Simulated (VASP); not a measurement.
# HfRe2 (Fd-3m) in VASP: single point with PBE

Aim: the single point of HfRe2 with PBE.

All numbers are computed with VASP 6.6.1; they aren't measurements. Logs are shortened: lines on timing, memory, paths and dates and some standing lists are left out, and cuts for length are marked.

## 1. The cell of the first run

The structure is cubic, space group Fd-3m (No. 227). The conventional cell has a = 7.355 Å, b = 7.355 Å, c = 7.355 Å, α = 90.00°, β = 90.00°, γ = 90.00°. Within 4.0 Å of Hf (site symmetry -43m) lie 12 Re at 3.05 Å and 4 Hf at 3.18 Å. Within 3.4 Å of Re (site symmetry -3m) lie 6 Re at 2.60 Å and 6 Hf at 3.05 Å.

## 2. Single point, PBE

POSCAR

```
HfRe2
1.0
    0.0000000000      3.6775160000      3.6775160000
    3.6775160000      0.0000000000      3.6775160000
    3.6775160000      3.6775160000      0.0000000000
Hf Re
2 4
Direct
    0.0000000000      0.0000000000      0.0000000000
    0.2500000000      0.2500000000      0.2500000000
    0.6250000000      0.6250000000      0.6250000000
    0.1250000000      0.6250000000      0.6250000000
    0.6250000000      0.6250000000      0.1250000000
    0.6250000000      0.1250000000      0.6250000000
```

INCAR.step1

```
SYSTEM = HfRe2
ALGO     = Normal         ! electronic algorithm
EDIFF    = 1E-6           ! SCF threshold, eV
ENCUT    = 520            ! plane-wave cutoff, eV
GGA      = PE             ! functional
GGA_COMPAT= .False.      
ISIF     = 2              ! what is computed and relaxed
ISMEAR   = -1             ! smearing method
LASPH    = .True.         ! aspherical terms in the spheres
LCHARG   = .True.         ! write CHGCAR
LMAXMIX  = 4              ! l up to which the mixer works
LORBIT   = 11             ! projections on sites
LREAL    = .False.        ! projectors in reciprocal space
LWAVE    = .False.        ! write WAVECAR
NBANDS   = 33             ! bands
NEDOS    = 2001           ! points of the DOS
NELM     = 120            ! most SCF steps
PREC     = Accurate       ! precision mode
SIGMA    = 0.1            ! smearing width, eV
```

KPOINTS.step1

```
k-points
0
Gamma
  8 8 8
  0 0 0
```

INCAR.step2

```
SYSTEM = HfRe2
ALGO     = Normal         ! electronic algorithm
EDIFF    = 1E-6           ! SCF threshold, eV
ENCUT    = 520            ! plane-wave cutoff, eV
GGA      = PE             ! functional
GGA_COMPAT= .False.      
ICHARG   = 11             ! starting density
ISIF     = 2              ! what is computed and relaxed
ISMEAR   = -5             ! smearing method
LASPH    = .True.         ! aspherical terms in the spheres
LCHARG   = .False.        ! write CHGCAR
LMAXMIX  = 4              ! l up to which the mixer works
LORBIT   = 11             ! projections on sites
LREAL    = .False.        ! projectors in reciprocal space
LWAVE    = .False.        ! write WAVECAR
NEDOS    = 2001           ! points of the DOS
NELM     = 120            ! most SCF steps
PREC     = Accurate       ! precision mode
SIGMA    = 0.1            ! smearing width, eV
```

KPOINTS.step2

```
k-points
0
Gamma
  12 12 12
  0 0 0
```

Potentials or basis: VASP PAW PBE potentials, release 64 (Hf_pv, Re).

Run with:

```
> cat potpaw_PBE.64/Hf_pv/POTCAR potpaw_PBE.64/Re/POTCAR > POTCAR
> cp INCAR.step1 INCAR
> cp KPOINTS.step1 KPOINTS
> mpirun -np 1 vasp_std > vasp.out
> cp INCAR.step2 INCAR
> cp KPOINTS.step2 KPOINTS
> mpirun -np 1 vasp_std > vasp.out
```

OUTCAR:

```text
SYSTEM = HfRe2
   EDIFF = 1E-6
   ENCUT = 520
   GGA = PE
   ICHARG = 11
   ISIF = 2
   ISMEAR = -5
   LASPH = .True.
   LORBIT = 11
   LREAL = .False.
   NELM = 120
   PREC = Accurate

 ion  position               nearest neighbor table
   1  0.000  0.000  0.000-   3 3.05   5 3.05   3 3.05   5 3.05   3 3.05   4 3.05   5 3.05   6 3.05
                             6 3.05   6 3.05   4 3.05   4 3.05   2 3.18   2 3.18   2 3.18   2 3.18
   2  0.250  0.250  0.250-   4 3.05   5 3.05   6 3.05   3 3.05   3 3.05   5 3.05   3 3.05   5 3.05
                             6 3.05   4 3.05   4 3.05   6 3.05   1 3.18   1 3.18   1 3.18   1 3.18
   3  0.625  0.625  0.625-   4 2.60   5 2.60   6 2.60   5 2.60   6 2.60   4 2.60   1 3.05   2 3.05
                             1 3.05   2 3.05   1 3.05   2 3.05
   4  0.125  0.625  0.625-   3 2.60   5 2.60   6 2.60   3 2.60   5 2.60   6 2.60   1 3.05   2 3.05
                             2 3.05   1 3.05   2 3.05   1 3.05
   5  0.625  0.625  0.125-   3 2.60   3 2.60   4 2.60   6 2.60   6 2.60   4 2.60   1 3.05   2 3.05
                             1 3.05   2 3.05   1 3.05   2 3.05
   6  0.625  0.125  0.625-   3 2.60   5 2.60   3 2.60   4 2.60   5 2.60   4 2.60   1 3.05   2 3.05
                             1 3.05   2 3.05   1 3.05   2 3.05

  LATTYP: Found a face centered cubic cell.
 ALAT       =     7.3550320000

  Lattice vectors:

 A1 = (   0.0000000000,   3.6775160000,   3.6775160000)
 A2 = (   3.6775160000,   0.0000000000,   3.6775160000)
 A3 = (   3.6775160000,   3.6775160000,   0.0000000000)

Analysis of symmetry for initial positions (statically):
=====================================================================
 Subroutine PRICEL returns:
 Original cell was already a primitive cell.

 Routine SETGRP: Setting up the symmetry group for a
 face centered cubic supercell.

 Subroutine GETGRP returns: Found 48 space group operations
 (whereof 24 operations were pure point group operations)
 out of a pool of 48 trial point group operations.

The static configuration has the point symmetry T_d .
 The point group associated with its full space group is O_h .

Analysis of symmetry for dynamics (positions and initial velocities):
=====================================================================
 Subroutine PRICEL returns:
 Original cell was already a primitive cell.

 Routine SETGRP: Setting up the symmetry group for a
 face centered cubic supercell.

 Subroutine GETGRP returns: Found 48 space group operations
 (whereof 24 operations were pure point group operations)
 out of a pool of 48 trial point group operations.

The dynamic configuration has the point symmetry T_d .
 The point group associated with its full space group is O_h .

 Subroutine INISYM returns: Found 48 space group operations
 (whereof 24 operations are pure point group operations),
 and found     1 'primitive' translations

----------------------------------------------------------------------------------------

                                     Primitive cell

  volume of cell :      99.4704

  direct lattice vectors                    reciprocal lattice vectors
     0.000000000  3.677516000  3.677516000    -0.135961339  0.135961339  0.135961339
     3.677516000  0.000000000  3.677516000     0.135961339 -0.135961339  0.135961339
     3.677516000  3.677516000  0.000000000     0.135961339  0.135961339 -0.135961339

  length of vectors
     5.200793003  5.200793003  5.200793003     0.235491947  0.235491947  0.235491947

  position of ions in fractional coordinates (direct lattice)
     0.000000000  0.000000000  0.000000000
     0.250000000  0.250000000  0.250000000
     0.625000000  0.625000000  0.625000000
     0.125000000  0.625000000  0.625000000
     0.625000000  0.625000000  0.125000000
     0.625000000  0.125000000  0.625000000

  ion indices of the primitive-cell ions
   primitive index   ion index
                 1           1
                 2           2
                 3           3
                 4           4
                 5           5
                 6           6

----------------------------------------------------------------------------------------

 KPOINTS: k-points

Automatic generation of k-mesh.
 Grid dimensions read from file:
 generate k-points for:   12   12   12

 Generating k-lattice:

  Cartesian coordinates                     Fractional coordinates (reciprocal lattice)
    -0.011330112  0.011330112  0.011330112     0.083333333  0.000000000  0.000000000
     0.011330112 -0.011330112  0.011330112     0.000000000  0.083333333  0.000000000
     0.011330112  0.011330112 -0.011330112     0.000000000  0.000000000  0.083333333

  Length of vectors
     0.019624329  0.019624329  0.019624329

  Shift w.r.t. Gamma in fractional coordinates (k-lattice)
     0.000000000  0.000000000  0.000000000

 TETIRR: Found    247 inequivalent tetrahedra from    10368

 Subroutine IBZKPT returns following result:
 ===========================================

 Found     72 irreducible k-points:

 Following reciprocal coordinates:
            Coordinates               Weight
  0.000000  0.000000  0.000000      1.000000
  0.083333  0.000000  0.000000      8.000000
  0.166667  0.000000  0.000000      8.000000
  0.250000  0.000000  0.000000      8.000000
  0.333333  0.000000  0.000000      8.000000
  0.416667  0.000000  0.000000      8.000000
[... 16 lines left out ...]
  0.500000  0.166667  0.000000     24.000000
 -0.416667  0.166667  0.000000     24.000000
 [... further k-points ...]
   k-points           NKPTS =     72   k-points in BZ     NKDIM =     72   number of bands    NBANDS=     28
   number of dos      NEDOS =   2001   number of ions     NIONS =      6
   total plane-waves  NPLWV =  64000
   dimension x,y,z NGX =    40 NGY =   40 NGZ =   40
   dimension x,y,z NGXF=    80 NGYF=   80 NGZF=   80
   ions per type =               2   4
   NGX,Y,Z   is equivalent  to a cutoff of  12.79, 12.79, 12.79 a.u.
   NGXF,Y,Z  is equivalent  to a cutoff of  25.57, 25.57, 25.57 a.u.
 SYSTEM =  HfRe2
   PREC   = accura    normal or accurate (medium, high low for compatibility)
   ISTART =      0    job   : 0-new  1-cont  2-samecut
   ICHARG =     11    charge: 1-file 2-atom 10-const
   ISPIN  =      1    spin polarized calculation?
   LNONCOLLINEAR =      F non collinear calculations
   LSORBIT =      F    spin-orbit coupling
   LASPH  =      T    aspherical Exc in radial PAW
   ENCUT  =  520.0 eV  38.22 Ry    6.18 a.u.   9.67  9.67  9.67*2*pi/ulx,y,z
   NELM   =    120;   NELMIN=  2; NELMDL=  0     # of ELM steps
   EDIFF  = 0.1E-05   stopping-criterion for ELM
   LREAL  =      F    real-space projection
   EDIFFG = 0.1E-04   stopping-criterion for IOM
   NSW    =      0    number of steps for IOM
   IBRION =     -1    ionic relax: 0-MD 1-quasi-New 2-CG
   NFREE  =      0    steps in history (QN), initial steepest desc. (CG)
   ISIF   =      2    stress and relaxation
   ISYM   =      2    0-nonsym 1-usesym 2-fastsym
   POTIM  = 0.5000    time-step for ionic-motion
   TEBEG  =    0.0;   TEEND  =   0.0 temperature during run
   PSTRESS=    0.0 pullay stress
   NELECT =      48.0000    total number of electrons
   NUPDOWN=      -1.0000    fix difference up-down
   EMIN   =  10.00;   EMAX   =-10.00  energy-range for DOS
   EFERMI =   0.00;   METHOD = LEGACY
   ISMEAR =    -5;   SIGMA  =   0.10  broadening in eV -4-tet -1-fermi 0-gaus
   EFERMI_NEDOS =   21; number of points for ismear=-14 and -15
   IALGO  =     38    algorithm
   IMIX   =      4    mixing-type and parameters
     AMIX     =   0.40;   BMIX     =  1.00
     AMIX_MAG =   1.60;   BMIX_MAG =  1.00
  volume/ion in A,a.u.               =      16.58       111.88
  Fermi-wavevector in a.u.,A,eV,Ry     =   1.284076  2.426551 22.433976  1.648851
  Thomas-Fermi vector in A             =   2.416291
   LORBIT       =     11    0 simple, 1 ext, 2 COOP (PROOUT), +10 PAW based schemes
   GGA     = PE    functional components
   LHFCALC =     F    Hartree Fock is set to
   AEXX    =    0.0000 exact exchange contribution
   IVDW    =     0    specifies the selected vdW correction
   LEPSILON=     F    determine dielectric tensor
   LRPA    =     F    only Hartree local field effects (RPA)
 non-spin polarized calculation
 Fermi weights with tetrahedron method with Bloechl corrections
  energy-cutoff  :      520.00
  volume of cell :       99.47
 maximum number of plane-waves:      2733

 number of electron      48.0000004 magnetization

 Free energy of the ion-electron system (eV)
  ---------------------------------------------------
  ext. energy  EPLUGINS =         0.00000000
  ---------------------------------------------------
  free energy    TOTEN  =       -71.52172395 eV

  energy without entropy =      -71.52172395  energy(sigma->0) =      -71.52172395

 E-fermi :   7.1960     XC(G=0): -12.9106

 val. band max:        7.1831196136   @ k =   0.3333   0.1667   0.0833
 cond. band min:       7.1896966732   @ k =  -0.4167   0.4167   0.1667
 fundamental gap:      0.0065770596
 Fermi energy:         7.1959630399

 k-point     1 :       0.0000    0.0000    0.0000
  band No.  band energies     occupation
      1     -23.4332      2.00000
      2     -23.4332      2.00000
      3     -23.4332      2.00000
      4     -23.2103      2.00000
      5     -23.2103      2.00000
      6     -23.2103      2.00000
[... 20 lines left out ...]
     27       8.1977      0.00000
     28       8.1978      0.00000
[... 683 lines left out ...]
 k-point    24 :      -0.4167    0.1667    0.0000
  band No.  band energies     occupation
      1     -23.4702      2.00000
      2     -23.4515      2.00000
      3     -23.3949      2.00000
      4     -23.2513      2.00000
      5     -23.1889      2.00000
      6     -23.1767      2.00000
[... 20 lines left out ...]
     27       8.4767      0.00000
     28       8.7934      0.00000

 [... further k-points ...]

------------------------ aborting loop because EDIFF is reached ----------------------------------------

  FORCE on cell =-STRESS in cart. coord.  units (eV):
  Direction    XX          YY          ZZ          XY          YZ          ZX
  --------------------------------------------------------------------------------------
  -------------------------------------------------------------------------------------
  Total        7.4288688      7.4288688      7.4288688      0.0000000      0.0000000     -0.0000000
  in kB      119.6574000    119.6574000    119.6574000      0.0000000      0.0000000     -0.0000000
  external PRESSURE =     119.6574000 kB  Pullay stress =       0.0000000 kB

 VOLUME and BASIS-vectors are now :
 -----------------------------------------------------------------------------
  energy-cutoff  :      520.00
  volume of cell :       99.47
      direct lattice vectors                 reciprocal lattice vectors
     0.000000000  3.677516000  3.677516000    -0.135961339  0.135961339  0.135961339
     3.677516000  0.000000000  3.677516000     0.135961339 -0.135961339  0.135961339
     3.677516000  3.677516000  0.000000000     0.135961339  0.135961339 -0.135961339

 POSITION                                       TOTAL-FORCE (eV/Angst)
 -----------------------------------------------------------------------------------
      0.00000      0.00000      0.00000        -0.000000     -0.000000     -0.000000
      1.83876      1.83876      1.83876         0.000000      0.000000      0.000000
      4.59689      4.59689      4.59689        -0.000000     -0.000000     -0.000000
      4.59689      2.75814      2.75814        -0.000000     -0.000000     -0.000000
      2.75814      2.75814      4.59689        -0.000000     -0.000000     -0.000000
      2.75814      4.59689      2.75814        -0.000000     -0.000000     -0.000000
 -----------------------------------------------------------------------------------
    total drift:                               -0.000000     -0.000000      0.000000

  FREE ENERGIE OF THE ION-ELECTRON SYSTEM (eV)
  ---------------------------------------------------
  free  energy   TOTEN  =       -71.5217239513 eV

  energy  without entropy=      -71.5217239513  energy(sigma->0) =      -71.52172395

 total charge

# of ion       s       p       d       tot
------------------------------------------
    1        0.334   6.525   1.535   8.394
    2        0.334   6.525   1.535   8.394
    3        0.680   0.688   4.909   6.276
    4        0.680   0.688   4.909   6.276
    5        0.680   0.688   4.909   6.276
    6        0.680   0.688   4.909   6.276
--------------------------------------------------
tot          3.388  15.800  22.705  41.893
```

It took 8.6 min on 1 thread of Intel Xeon 8481C, shared host; peak memory 0.35 GiB.

Results:

```yaml
Valence_electrons_inside_the_program's_atomic_spheres: Hf 8.39; Re 6.28
```

Caveat: spin-orbit coupling is left out, which moves the levels of the heavy elements.
